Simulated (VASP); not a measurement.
# LuSe (I4/mmm) in VASP: further runs, part 3 of 3

VASP 6.6.1. Earlier steps stand in the parts before.

## (6) Single point, PBEsol (21.39 Å³/atom)

This run uses another cell than the first one, of 21.39 Å³/atom.

Contents of INCAR:

```
PREC     = Accurate       # precision mode
ENCUT    = 520            # plane-wave cutoff, eV
EDIFF    = 1E-6           # SCF threshold, eV
ISMEAR   = 0              # smearing method
SIGMA    = 0.15           # smearing width, eV
LREAL    = F              # projectors in reciprocal space
LASPH    = T              # aspherical terms in the spheres
NELM     = 80             # most SCF steps
ALGO     = Normal         # electronic algorithm
ISIF     = 2              # what is computed and relaxed
LWAVE    = F              # write WAVECAR
LCHARG   = F              # write CHGCAR
GGA      = PS             # functional
NBANDS   = 22             # bands
```

Contents of KPOINTS:

```
Automatic mesh
0
Gamma
  16 16 16
```

Contents of POSCAR:

```
LuSe
1.0
    0.0000000000      2.8320158805      2.6666261531
    2.8320158805      0.0000000000      2.6666261531
    2.8320158805      2.8320158805      0.0000000000
Lu Se
1 1
Direct
    0.5000000000      0.5000000000      0.5000000000
    0.0000000000      0.0000000000      0.0000000000
```

Potentials or basis: VASP PAW PBE potentials, release 64 (Lu, Se).

Command:

```
$ cat potpaw_PBE.64/Lu/POTCAR potpaw_PBE.64/Se/POTCAR > POTCAR
$ mpirun -np 1 vasp_std > vasp.out
```

OUTCAR:

```text
PREC = Accurate
   ENCUT = 520
   EDIFF = 1E-6
   ISMEAR = 0
   LREAL = F
   LASPH = T
   NELM = 80
   ISIF = 2
   GGA = PS

 ion  position               nearest neighbor table
   1  0.500  0.500  0.500-   2 2.67   2 2.67   2 2.83   2 2.83   2 2.83   2 2.83
   2  0.000  0.000  0.000-   1 2.67   1 2.67   1 2.83   1 2.83   1 2.83   1 2.83

  LATTYP: Found a body centered tetragonal cell.
 ALAT       =     4.0050752671
 C/A-ratio  =     1.3316234903

  Lattice vectors:

[... 787 lines left out ...]

------------------------ aborting loop because EDIFF is reached ----------------------------------------

  FORCE on cell =-STRESS in cart. coord.  units (eV):
  Direction    XX          YY          ZZ          XY          YZ          ZX
  --------------------------------------------------------------------------------------
  -------------------------------------------------------------------------------------
  Total       -0.9265068     -0.9265068      3.0104929      0.0000000      0.0000000     -0.0000000
  in kB      -34.7036928    -34.7036928    112.7624987      0.0000000      0.0000000     -0.0000000
  external PRESSURE =      14.4517044 kB  Pullay stress =       0.0000000 kB

 VOLUME and BASIS-vectors are now :
 -----------------------------------------------------------------------------
  energy-cutoff  :      520.00
  volume of cell :       42.77
      direct lattice vectors                 reciprocal lattice vectors
     0.000000000  2.832015881  2.666626153    -0.176552682  0.176552682  0.187502849
     2.832015881  0.000000000  2.666626153     0.176552682 -0.176552682  0.187502849
     2.832015881  2.832015881  0.000000000     0.176552682  0.176552682 -0.187502849

 POSITION                                       TOTAL-FORCE (eV/Angst)
 -----------------------------------------------------------------------------------
      2.83202      2.83202      2.66663        -0.000000      0.000000      0.000000
      0.00000      0.00000      0.00000         0.000000      0.000000     -0.000000
 -----------------------------------------------------------------------------------
    total drift:                                0.000000     -0.000000      0.000000

  FREE ENERGIE OF THE ION-ELECTRON SYSTEM (eV)
  ---------------------------------------------------
  free  energy   TOTEN  =       -11.9605473768 eV

  energy  without entropy=      -11.9508088962  energy(sigma->0) =      -11.95567814
```

OSZICAR:

```text
N       E                     dE             d eps       ncg     rms          rms(c)
DAV:   1     0.141587276824E+03    0.14159E+03   -0.12431E+04 20592   0.433E+03
DAV:   2     0.196649073845E+01   -0.13962E+03   -0.13244E+03 17466   0.495E+02
DAV:   3    -0.116052689473E+02   -0.13572E+02   -0.13338E+02 21872   0.889E+01
DAV:   4    -0.121521897042E+02   -0.54692E+00   -0.54124E+00 21588   0.151E+01
DAV:   5    -0.121683325630E+02   -0.16143E-01   -0.16134E-01 20398   0.241E+00    0.642E+00
DAV:   6    -0.119935934694E+02    0.17474E+00   -0.35409E-01 25416   0.276E+01    0.358E+00
DAV:   7    -0.119633862409E+02    0.30207E-01   -0.17969E-01 23692   0.468E+00    0.897E-01
DAV:   8    -0.119605539634E+02    0.28323E-02   -0.17358E-02 24934   0.272E+00    0.141E-01
DAV:   9    -0.119605033303E+02    0.50633E-04   -0.16269E-03 24436   0.639E-01    0.711E-02
DAV:  10    -0.119605466165E+02   -0.43286E-04   -0.16440E-04 24016   0.176E-01    0.203E-02
DAV:  11    -0.119605473587E+02   -0.74223E-06   -0.15748E-05 26018   0.620E-02    0.582E-03
DAV:  12    -0.119605473768E+02   -0.18088E-07   -0.18574E-06 16420   0.119E-02
   1 F= -.11960547E+02 E0= -.11955678E+02  d E =-.973848E-02
```

Run time: 2.5 min. Hardware: 1 thread of Intel Xeon 6975P-C (Granite Rapids), shared host; peak memory 0.47 GiB.

What came out:

```yaml
Free_energy: -11.9605 eV
Pressure: 1.4 GPa
Band_gap_on_the_k_mesh: zero (an odd number of electrons rules out a gap without spin polarisation)
```

Caveat: the stress differs along the axes, from -3 to 11 GPa; the PAW data sets were made with another functional, which shifts forces and pressure a little; spin-orbit coupling is left out, which moves the levels of the heavy elements.

## (7) Overview

```csv
cell,gap on the mesh (eV),pressure (GPa)
"a = 4.020, b = 4.020, c = 3.856 Å, angles 61.3, 61.3, 57.3°, 2 atoms",none,-0.2
"a = 3.928, b = 3.928, c = 4.031 Å, angles 59.1, 59.1, 61.7°, 2 atoms",none,-1.2
"a = 3.859, b = 3.859, c = 3.960 Å, angles 59.1, 59.1, 61.7°, 2 atoms",none,4.0
"a = 3.901, b = 3.901, c = 3.978 Å, angles 59.3, 59.3, 61.3°, 2 atoms",none,0.9
"a = 3.890, b = 3.890, c = 4.005 Å, angles 59.0, 59.0, 62.0°, 2 atoms",none,1.4
```

Alike in all rows: task single point; level PBEsol; potentials or basis VASP PAW PBE potentials, release 64 (Lu, Se); no spin polarisation; k mesh 16 × 16 × 16; cutoff (eV) 520; smearing gaussian 0.15 eV.

Caveats: the PAW data sets were made with another functional, which shifts forces and pressure a little; spin-orbit coupling is left out, which moves the levels of the heavy elements; the stress differs along the axes, from -9 to 4 GPa (at least some runs); the stress differs along the axes, from -5 to 6 GPa (at least some runs); the stress differs along the axes, from -1 to 14 GPa (at least some runs); the stress differs along the axes, from -2 to 7 GPa (at least some runs); the stress differs along the axes, from -3 to 11 GPa (at least some runs).

Absolute energies hang on the potentials; compare differences alone.
